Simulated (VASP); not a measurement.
A cell of BN (wurtzite) near equilibrium:

```
CELL_PARAMETERS angstrom
      1.27122    -2.20182     0.00000
      1.27122     2.20182     0.00000
      0.00000     0.00000     4.20502
ATOMIC_POSITIONS crystal
  B  0.66667 0.33333 0.50025
  B  0.33333 0.66667 0.00025
  N  0.66667 0.33333 0.87475
  N  0.33333 0.66667 0.37475
```

These are PBEsol GGA, VASP's PBE PAW potentials (set 64) (plane waves; VASP) values and carry that method's errors.

```
run               ΔE (meV/atom)    σxx    σyy    σzz  largest shear component, with its sign (GPa)
----------------  -------------  -----  -----  -----  --------------------------------------------
as it is                    0.0  -0.31  -0.31  -0.23                                          0.00
after one change            1.5  -5.92  -5.92  -5.92                                          0.00
```
Stress is in GPa, positive when the cell is compressed.

Problem. Which change was made?
A. uniaxial strain of +0.5 % along z
B. shear strain γ_xz = +4.0 %
C. isotropic strain of -1.0 %
D. isotropic strain of +0.5 %

Solution. D, isotropic strain of +0.5 %

The compound is BN in the wurtzite structure, a metastable high-pressure form.
